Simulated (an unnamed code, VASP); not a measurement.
## HfTeS: VASP beside the unnamed code

Wanted: the spread between two codes on one cell, functional and k mesh. The cell is taken from a series of runs on this material, whose earlier steps may have relaxed, scaled, displaced or heated it; both programs get it as it stands.

Program: the unnamed code. Level of theory: plane waves, with VASP 6.6.1 beside it; PBEsol. Results are calculated unless marked as measured.

## 1. The structure

The cell holds 3 atoms: 1 Hf, 1 S and 1 Te. Its edges and angles: a = 3.734 Å, b = 3.651 Å, c = 30.000 Å, α = 90.0°, β = 90.0°, γ = 120.8°. Vacuum lies along c.

As a file:

```cif
data_structure
_symmetry_space_group_name_H-M 'P 1'
_symmetry_Int_Tables_number 1
_cell_length_a 3.7344
_cell_length_b 3.6507
_cell_length_c 30.0000
_cell_angle_alpha 90.000
_cell_angle_beta 90.000
_cell_angle_gamma 120.761
_cell_volume 351.45
loop_
_atom_site_label
_atom_site_type_symbol
_atom_site_fract_x
_atom_site_fract_y
_atom_site_fract_z
_atom_site_occupancy
Hf1 Hf 0.99917 0.99835 0.33888 1
S2 S 0.33669 0.67338 0.38323 1
Te3 Te 0.66414 0.32827 0.27455 1
```

## 2. The unnamed code: zone-centre phonons, PBEsol

The unnamed code runs on its PAW soft_1 files.

Second derivatives magnify differences that forces hide, and they need a tight electronic threshold.

input.yaml

```yaml
crystal:
  lattice:
    - [3.7343976054, 0.0, 0.0]
    - [-1.8671988027, 3.1370606983, 0.0]
    - [0.0, 0.0, 30.0]
  atoms:
    - { symbol: Hf, position: [-0.0008271501, -0.0016543002, 0.3388816195] }
    - { symbol: S, position: [0.3366912861, 0.6733825721, 0.3832328284] }
    - { symbol: Te, position: [0.664135864, 0.3282717281, 0.2745522186] }
  periodic: [true, true, false]
kpoints:
  mp_grid: { grid: [15, 15, 1] }
hamiltonian:
  xc: pbesol
  pseudopotentials: { kind: paw, paw: { folder: soft_1 }, xc_functional: pbe }
scf:
  occupations: { method: methfessel_paxton, width: 0.2 }
output:
  eigenvalues: true
phonons:
  method: dfpt
```

The run is started by

```bash
> dft run input.yaml --threads 8 --pin off --max-ram 16384MiB --backend cpu --events-out ev --progress --plain --runs-dir out
```

Numbers of over 12 decimals in the logs are rounded to 6 here.

What it wrote:

```text
zone centre: on kpoints.mp_grid the ground state, and the responses unless they are solved on pairs of k-points, stand on 64 of the mesh's 225 k-points, reduced under 2 symmetry operations, with k and −k counted as one. Each operation leaves every solved displacement unchanged or reverses it
Engine: dft, aarch64-unknown-linux-gnu
Pseudopotentials: kind: paw
Pseudopotential: Hf, paw, valence charge 26, recommended cutoff 420 eV (normal), soft_1/Hf.paw
Pseudopotential: S, paw, valence charge 6, recommended cutoff 420 eV (normal), soft_1/S.paw
Pseudopotential: Te, paw, valence charge 16, recommended cutoff 420 eV (normal), soft_1/Te.paw
Functional definition: PBEsol
  exchange = pbesol_x
  correlation = pbesol_c
Crystal: 3 atoms, lattice volume = 351.451 Å³
Basis set: ecut = 420 eV, 6849 PW (Γ), exchange–correlation on 50×50×432 points (8 copies of the dense FFT grid, shifted against one another)
Bands: 29, of which v1, the nominal top of the filled ones, is band 24 counted from 1 (23 counted from 0)
Symmetry: 2 space group operations
k-points: 64 of 225 (time reversal used)
Non-local potential: Hf, projectors of the file, l = 0: 3, l = 1: 2, l = 2: 2, l = 3: 3
Non-local potential: S, projectors of the file, l = 0: 2, l = 1: 2, l = 2: 1
Non-local potential: Te, projectors of the file, l = 0: 2, l = 1: 2, l = 2: 2, l = 3: 1
PAW form: soft (Blöchl's): semilocal exchange-correlation on the pseudo side does not see the compensation charge
PAW frozen core: Hf, regenerated for the run's functional, and the local potential with it (the file was generated under x = pbe(κ = 0.804, μ = 0.219515), c = pbe(β = 0.066725))
PAW frozen core: S, regenerated for the run's functional, and the local potential with it (the file was generated under x = pbe(κ = 0.804, μ = 0.219515), c = pbe(β = 0.066725))
PAW frozen core: Te, regenerated for the run's functional, and the local potential with it (the file was generated under x = pbe(κ = 0.804, μ = 0.219515), c = pbe(β = 0.066725))
PAW one-centre angular grid: Hf, 590 points (default); XC on 64 Gauss nodes
PAW one-centre angular grid: S, 110 points (default); XC on 64 Gauss nodes
PAW one-centre angular grid: Te, 590 points (default); XC on 64 Gauss nodes
Initial density: superposition of atomic densities (neutral atoms: chi_scale 0, normalization atom)
Initial wavefunctions: pseudopotential atomic-orbital guess
Functional: x = pbesol(κ = 0.804, μ = 0.123457), c = pbesol(β = 0.046)
SCF iter   1: F=—  HF=-23389.287749 eV  |F-HF|=—  |Δ(HF+E_count)|=         —  Δρ=1.74e-2  dr2=1.68e0  ethr=3.10e-3  ⟨swp⟩=13.3  Hψ=12905  notcnv=0
preconditioner: auto → LDOS  [metal: Δε(μ)=0.030 eV  Ē_g=11.394 eV  σ=0.200 eV  W_gap=0.13  n_scr=18 (ndim 8)  ℏωp=10.8 eV  f_vac=0.759  D(μ)=0.64/eV (n_scr^D=4)  β→1.0]
SCF iter   2: F=—  HF=-23389.346720 eV  |F-HF|=—  |Δ(HF+E_count)|=   5.90e-2  S|Δr|=    0.00e0  Δρ=1.50e-2  dr2=2.42e0  ethr=3.10e-3  ⟨swp⟩=4.3  Hψ=4964  notcnv=0  defer=11
SCF iter   3: F=—  HF=-23388.830540 eV  |F-HF|=—  |Δ(HF+E_count)|=   5.16e-1  S|Δr|=    0.00e0  Δρ=3.38e-3  dr2=3.86e-1  ethr=3.10e-3  ⟨swp⟩=4.2  Hψ=5263  notcnv=0  defer=9
SCF iter   4: F=—  HF=-23388.784837 eV  |F-HF|=—  |Δ(HF+E_count)|=   4.57e-2  S|Δr|=    0.00e0  Δρ=1.43e-3  dr2=8.69e-3  ethr=8.04e-4  ⟨swp⟩=2.7  Hψ=3398  notcnv=0  defer=8
SCF iter   5: F=—  HF=-23388.787520 eV  |F-HF|=—  |Δ(HF+E_count)|=   2.68e-3  S|Δr|=    0.00e0  Δρ=7.97e-4  dr2=1.86e-3  ethr=1.81e-5  ⟨swp⟩=3.1  Hψ=4354  notcnv=0  defer=8
SCF iter   6: F=—  HF=-23388.786168 eV  |F-HF|=—  |Δ(HF+E_count)|=   1.35e-3  S|Δr|=    0.00e0  Δρ=3.03e-4  dr2=3.86e-4  ethr=3.88e-6  ⟨swp⟩=2.6  Hψ=3719  notcnv=0  defer=8
SCF iter   7: F=—  HF=-23388.786094 eV  |F-HF|=—  |Δ(HF+E_count)|=   7.47e-5  S|Δr|=    0.00e0  Δρ=1.02e-4  dr2=8.24e-5  ethr=8.03e-7  ⟨swp⟩=3.0  Hψ=4096  notcnv=0  defer=8
SCF iter   8: F=—  HF=-23388.786087 eV  |F-HF|=—  |Δ(HF+E_count)|=   6.36e-6  S|Δr|=    0.00e0  Δρ=3.44e-5  dr2=4.83e-6  ethr=1.72e-7  ⟨swp⟩=3.3  Hψ=4036  notcnv=0  defer=8
SCF iter   9: F=—  HF=-23388.786088 eV  |F-HF|=—  |Δ(HF+E_count)|=   3.10e-7  S|Δr|=    0.00e0  Δρ=8.09e-6  dr2=3.77e-7  ethr=1.01e-8  ⟨swp⟩=3.0  Hψ=4242  notcnv=0  defer=8
SCF iter  10: F=—  HF=-23388.786167 eV  |F-HF|=—  |Δ(HF+E_count)|=   7.93e-5  S|Δr|=    0.00e0  Δρ=1.74e-6  dr2=8.03e-9  ethr=7.85e-10  ⟨swp⟩=3.2  Hψ=3938  notcnv=0  defer=8
SCF iter  11: F=—  HF=-23388.786167 eV  |F-HF|=—  |Δ(HF+E_count)|=   6.88e-8  S|Δr|=    0.00e0  Δρ=5.05e-7  dr2=6.48e-10  ethr=1.67e-11  ⟨swp⟩=3.4  Hψ=4379  notcnv=0  defer=8
SCF iter  12: F=—  HF=-23388.786167 eV  |F-HF|=—  |Δ(HF+E_count)|=   8.91e-9  S|Δr|=    0.00e0  Δρ=1.49e-7  dr2=5.43e-11  ethr=1.35e-12  ⟨swp⟩=3.3  Hψ=4255  notcnv=0  defer=8
SCF iter  13: F=-23388.786167 eV  HF=-23388.786167 eV  |F-HF|=1.78e-10  |Δ(HF+E_count)|=   3.18e-9  S|Δr|=    0.00e0  Δρ=3.94e-8  dr2=6.39e-12  ethr=1.00e-12  ⟨swp⟩=16.5  Hψ=15121  notcnv=0
SCF 1 converged in 13 iterations: F = -23388.786167 eV  dr2 = 6.39e-12
  greatest PAW one-centre occupation: 0.998 electrons in one spin orbital (limit 2), on the Hf atom at site 0 (counted from 0), in its partial waves of l = 3
DFPT response loops at Γ: preconditioner auto → none (partly filled bands, converged f_vac=0.767); β = 0.50; Broyden in place of MSR1
SCF converged after 13 iterations
Stability not checked: this state was not tested for a lower state beside it, because cold or Methfessel-Paxton smearing, or corrected tetrahedra, fill the levels in a way that the test cannot read (fill_not_monotonic; see scf.lower_state_search)
Free energy (F): -23388.786167 eV
Harris-Foulkes:  -23388.786167 eV  (|F-HF|=1.78e-10)
Internal energy: -23388.787999 eV  (E = F + TS)
E sigma→0 (E₀):  -23388.786625 eV
Entropy (-TS):   0.001832 eV (0.611 meV/atom)
Fermi energy:    -4.717489 eV
Step filling:    the computed levels leave a gap of 0.0021 eV = 0.0 smearing widths at the electron count; against every level under it full and every level over it empty, smearing changes F+E_penalty+E_count by -0.272 meV and its σ→0 estimate by -0.730 meV
--- Per-component energies (eV) ---
  E_band       = -1171.036188
  E_kinetic    = 686.379546
  E_local      = -117505.763455  (includes V_loc(G=0)·N_el)
  E_nonlocal   = 170.638403
  E_hartree    = 58193.065064
  E_xc         = -473.942677
  E_vxc        = -438.870331  (∫ρ·V_xc dr)
  E_paw        = -12763.278651  (= ΣΔE_a)
  E_vpaw       = -469.550410  (= ΣTr[D̂ρ^β])
  E_aug_tail   = 0.000182  (compensation charges beyond the density's cutoff)
  E_ewald      = 48302.425773
  E_core_change = 1.687817  (= ΣΔE_core)
  E_smearing   = 0.001832  (= −TS)
  E_closure    = 0.000000  (closes the sum)
  Σ components = -23388.786167   (vs F -23388.786167, Δ=0.00e0)
--- Band table (eV; the first three rows and the last of 64) ---
  k-point 0: bands = [... 20 lower, -8.1939, -7.0163, -4.3583, -4.1278, -3.9353, -3.6883, -3.3042, -1.2077, ... 1 higher]
  k-point 1: bands = [... 20 lower, -8.3715, -6.8803, -4.7380, -4.6950, -3.6286, -3.5865, -3.1082, -1.0464, ... 1 higher]
  k-point 2: bands = [... 20 lower, -8.3403, -6.6869, -5.6929, -5.1209, -3.7769, -3.1361, -2.8754, -1.0746, ... 1 higher]
  k-point 63: bands = [... 20 lower, -8.5254, -8.1423, -7.1766, -6.8044, -3.7739, -2.8141, -1.9585, -0.8557, ... 1 higher]
--- Phonons (Γ-DFPT): 9 representative perturbations + reference, on 64 of 225 k-points (Σ response iterations 42) ---
  k mesh reduced under 2 symmetry operations, with k and −k counted as one. Each operation leaves every solved displacement unchanged or reverses it
  ASR residual: 3.871e-5 → 0.000e0 eV/Å²; symmetrization residual: 9.819e-6 eV/Å²
  ASR residual per site (eV/Å²): 3.87e-5 2.21e-5 1.26e-5
  Γ frequencies (cm⁻¹): 0.00 0.00 0.00 90.39 90.84 180.76 233.20 234.87 304.14
  non-analytic LO–TO correction: not included (Born effective charges unavailable; polar crystals: no LO–TO splitting at Γ)
```

Run time: 2.3 min. Hardware: 8 threads of Arm Neoverse V1, shared host; peak memory 2.5 GiB.

Reading the cycles: dr2 is the Hartree energy of the density residual (eV), the measure of convergence; HF is the Harris–Foulkes estimate of the energy, which meets the free energy F at convergence.

(Part 1 of 2 ends here.)

[Lines on the potential files, build, host, timing and source positions are cut from VASP's logs without a mark.]

[Logs are printed without paths, hosts, clocks, repeated set-up lines and the standing remarks that a program may print on its own settings, such as how far it seeks lower states.]

[Hosts, paths, dates, database ids (printed as entryN), source tags and the programs' standing remarks are cut or masked in the printed files.]

[VASP runs that did not converge can be left out without a line of their own.]
